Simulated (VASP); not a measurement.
These are PBE GGA, VASP's PBE PAW potentials (set 64) (plane waves; VASP) values and carry that method's errors.

Input for VASP

### INCAR
```
! general
SYSTEM = K(211) slab
PREC   = Normal
ENCUT  = 400
LREAL  = .FALSE.
LASPH  = .TRUE.

! electronic loop
EDIFF  = 1E-5
NELM   = 100
NELMIN = 4
ALGO   = Normal

! smearing
ISMEAR = 1
SIGMA  = 0.1

! functional
GGA    = PE

! ions
IBRION = 2
NSW    = 50
ISIF   = 2
EDIFFG = -0.03

! output
LWAVE  = .TRUE.
LCHARG = .FALSE.

! other
LDIPOL = .TRUE.
IDIPOL = 3
DIPOL  = 0.5 0.5 0.5
```

**POSCAR**
```
K(211) slab
1
    4.5726140000     0.0000000000    -0.0000000000
    0.0000000000     7.4670480000    -0.0000000000
    0.0000000000    -0.0000000000    25.7777550000
K
5
Direct
  0.3333330000   0.5000000000   0.3327590000
  0.6666670000   0.0000000000   0.4163790000
  0.0000000000   0.5000000000   0.5000000000
  0.3333330000   0.0000000000   0.5836210000
  0.6666670000   0.5000000000   0.6672410000
```

File KPOINTS:
```
K-points
0
G
  6 4 1
0 0 0
```

POTCAR, in this order: K_sv (PBE.64 set). Program: vasp_std.

Output

File OSZICAR:
```
       N       E                     dE             d eps       ncg     rms          rms(c)
DAV:   1     0.255544028236E+03    0.25554E+03   -0.16193E+04   931   0.939E+02
DAV:   2     0.234270799571E+02   -0.23212E+03   -0.22978E+03   741   0.275E+02
DAV:   3    -0.303035059575E+01   -0.26457E+02   -0.26284E+02   897   0.626E+01
DAV:   4    -0.488034630719E+01   -0.18500E+01   -0.18446E+01   976   0.188E+01
DAV:   5    -0.496008862050E+01   -0.79742E-01   -0.79731E-01  1058   0.324E+00    0.481E+00
DAV:   6    -0.472833989259E+01    0.23175E+00   -0.35853E-01   709   0.209E+00    0.237E+00
DAV:   7    -0.469990888726E+01    0.28431E-01   -0.19054E-01   812   0.104E+00    0.665E-01
DAV:   8    -0.469893069864E+01    0.97819E-03   -0.32474E-02   811   0.730E-01    0.143E-01
DAV:   9    -0.469872316964E+01    0.20753E-03   -0.24971E-03   936   0.220E-01    0.103E-01
DAV:  10    -0.469905509369E+01   -0.33192E-03   -0.11193E-03   749   0.175E-01    0.464E-02
DAV:  11    -0.469925718367E+01   -0.20209E-03   -0.49000E-04   806   0.796E-02    0.331E-02
DAV:  12    -0.469948253714E+01   -0.22535E-03   -0.31057E-04   737   0.733E-02    0.172E-02
DAV:  13    -0.469957353819E+01   -0.91001E-04   -0.11119E-04   676   0.301E-02    0.113E-02
DAV:  14    -0.469965044040E+01   -0.76902E-04   -0.76266E-05   534   0.226E-02    0.722E-03
DAV:  15    -0.469966521488E+01   -0.14774E-04   -0.64342E-06   512   0.758E-03    0.419E-03
DAV:  16    -0.469969312917E+01   -0.27914E-04   -0.14035E-05   494   0.882E-03    0.204E-03
DAV:  17    -0.469970627339E+01   -0.13144E-04   -0.63666E-06   454   0.456E-03    0.159E-03
DAV:  18    -0.469972244036E+01   -0.16167E-04   -0.59318E-06   467   0.474E-03    0.955E-04
DAV:  19    -0.469973143272E+01   -0.89924E-05   -0.53997E-07   396   0.235E-03
   1 F= -.46997314E+01 E0= -.46995401E+01  d E =-.469973E+01
       N       E                     dE             d eps       ncg     rms          rms(c)
DAV:   1    -0.469987659888E+01   -0.15416E-03   -0.24473E-02   654   0.850E-01    0.237E-02
DAV:   2    -0.469992600835E+01   -0.49409E-04   -0.52821E-04   705   0.157E-01    0.992E-03
DAV:   3    -0.469992927913E+01   -0.32708E-05   -0.37904E-05   824   0.247E-02    0.705E-03
DAV:   4    -0.469992960578E+01   -0.32664E-06   -0.52803E-07   351   0.468E-03
   2 F= -.46999296E+01 E0= -.46997406E+01  d E =-.198173E-03
       N       E                     dE             d eps       ncg     rms          rms(c)
DAV:   1    -0.470003483495E+01   -0.10556E-03   -0.21948E-01   654   0.255E+00    0.697E-02
DAV:   2    -0.470046717338E+01   -0.43234E-03   -0.47160E-03   699   0.469E-01    0.304E-02
DAV:   3    -0.470049104358E+01   -0.23870E-04   -0.33933E-04   969   0.736E-02    0.220E-02
DAV:   4    -0.470049041555E+01    0.62803E-06   -0.20811E-06   342   0.116E-02
   3 F= -.47004904E+01 E0= -.47003084E+01  d E =-.758983E-03
       N       E                     dE             d eps       ncg     rms          rms(c)
DAV:   1    -0.469977297675E+01    0.71807E-03   -0.87655E-01   654   0.509E+00    0.138E-01
DAV:   2    -0.470149273156E+01   -0.17198E-02   -0.18775E-02   699   0.937E-01    0.613E-02
DAV:   3    -0.470158630142E+01   -0.93570E-04   -0.13365E-03   984   0.146E-01    0.444E-02
DAV:   4    -0.470158272008E+01    0.35813E-05   -0.84297E-06   405   0.233E-02
   4 F= -.47015827E+01 E0= -.47014147E+01  d E =-.185129E-02
       N       E                     dE             d eps       ncg     rms          rms(c)
DAV:   1    -0.469639051853E+01    0.51958E-02   -0.35081E+00   648   0.102E+01    0.276E-01
DAV:   2    -0.470328627846E+01   -0.68958E-02   -0.75237E-02   699   0.188E+00    0.123E-01
DAV:   3    -0.470366255976E+01   -0.37628E-03   -0.53218E-03   978   0.292E-01    0.894E-02
DAV:   4    -0.470364331546E+01    0.19244E-04   -0.37893E-05   625   0.471E-02    0.658E-02
DAV:   5    -0.470361792978E+01    0.25386E-04   -0.10164E-04   660   0.811E-02    0.222E-02
DAV:   6    -0.470362104095E+01   -0.31112E-05   -0.18260E-05   485   0.228E-02
   5 F= -.47036210E+01 E0= -.47034790E+01  d E =-.388961E-02
```

**OUTCAR**
```
------------------------ aborting loop because EDIFF is reached ----------------------------------------
  FORCE on cell =-STRESS in cart. coord.  units (eV):
  Direction    XX          YY          ZZ          XY          YZ          ZX
  --------------------------------------------------------------------------------------
  Total       -0.3872480     -0.3477014     -0.1506709      0.0000000      0.0000000      0.0858711
  in kB       -0.7049222     -0.6329340     -0.2742720      0.0000000      0.0000000      0.1563144
  external PRESSURE =      -0.5373761 kB  Pullay stress =       0.0000000 kB
  volume of cell :      880.15
      direct lattice vectors                 reciprocal lattice vectors
     4.572614000  0.000000000  0.000000000     0.218693290  0.000000000  0.000000000
     0.000000000  7.467048000  0.000000000     0.000000000  0.133921732  0.000000000
     0.000000000  0.000000000 25.777755000     0.000000000  0.000000000  0.038793138
 POSITION                                       TOTAL-FORCE (eV/Angst)
 -----------------------------------------------------------------------------------
      1.49773      3.73352      8.59974        -0.021735      0.000000      0.015803
      3.07811      0.00000     10.72153         0.022791     -0.000000     -0.003775
      0.00000      3.73352     12.88888        -0.000000     -0.000000      0.000000
      1.49450      0.00000     15.05623        -0.022791     -0.000000      0.003775
      3.07489      3.73352     17.17801         0.021735     -0.000000     -0.015803
 -----------------------------------------------------------------------------------
    total drift:                                0.000000     -0.000000      0.000000
  FREE ENERGIE OF THE ION-ELECTRON SYSTEM (eV)
  ---------------------------------------------------
  free  energy   TOTEN  =        -4.7036210409 eV

  energy  without entropy=       -4.7031950313  energy(sigma->0) =       -4.70347904

 reached required accuracy - stopping structural energy minimisation
```
(Selected blocks of OUTCAR.)

CONTCAR:
```
K(211) slab
   1.00000000000000
     4.5726139999999997    0.0000000000000000    0.0000000000000000
     0.0000000000000000    7.4670480000000001    0.0000000000000000
     0.0000000000000000    0.0000000000000000   25.7777549999999991
  K
     5
Direct
     0.3275432593841174    0.5000000000000000    0.3336109618998596
     0.6731622311440610    0.0000000000000000    0.4159217437920954
     0.0000000000000000    0.5000000000000000    0.5000000000000000
     0.3268377688559390    0.0000000000000000    0.5840782562079045
     0.6724567406158826    0.5000000000000000    0.6663890381001404
```

File OUTCAR:
```
 val. band max:       -1.3805319311   @ k =   0.5000   0.0000   0.0000

 cond. band min:      -1.3025380122   @ k =   0.1667   0.2500   0.0000


 Fermi energy:        -1.3319387060

 k-point     1 :       0.0000    0.0000    0.0000
  band No.  band energies     occupation
      1     -33.8070      2.00000
      2     -33.8070      2.00000
      3     -33.5135      2.00000
      4     -33.5125      2.00000
      5     -33.4918      2.00000
      6     -17.2964      2.00000
      7     -17.2955      2.00000
      8     -17.2856      2.00000
      9     -17.2856      2.00000
     10     -17.2495      2.00000
     11     -17.2495      2.00000
     12     -17.0080      2.00000
     13     -17.0073      2.00000
     14     -16.9907      2.00000
     15     -16.9893      2.00000
     16     -16.9700      2.00000
     17     -16.9691      2.00000
     18     -16.9651      2.00000
     19     -16.9562      2.00000
     20     -16.9542      2.00000
     21      -3.2687      2.00000
     22      -2.6391      2.00000
     23      -1.7229      2.00000
     24      -0.7878     -0.00000
     25      -0.6310     -0.00000
     26      -0.5128     -0.00000
     27      -0.0909     -0.00000

 k-point     2 :       0.1667    0.0000    0.0000
  band No.  band energies     occupation
      1     -33.8066      2.00000
      2     -33.8066      2.00000
      3     -33.5130      2.00000
      4     -33.5120      2.00000
      5     -33.4913      2.00000
      6     -17.2952      2.00000
      7     -17.2944      2.00000
      8     -17.2844      2.00000
      9     -17.2843      2.00000
     10     -17.2609      2.00000
     11     -17.2609      2.00000
     12     -17.0065      2.00000
     13     -17.0048      2.00000
     14     -16.9923      2.00000
     15     -16.9885      2.00000
     16     -16.9821      2.00000
     17     -16.9759      2.00000
     18     -16.9674      2.00000
     19     -16.9638      2.00000
     20     -16.9561      2.00000
     21      -3.0422      2.00000
...
```

The cell is a thin slab with vacuum, built from K (bcc): (211) face.
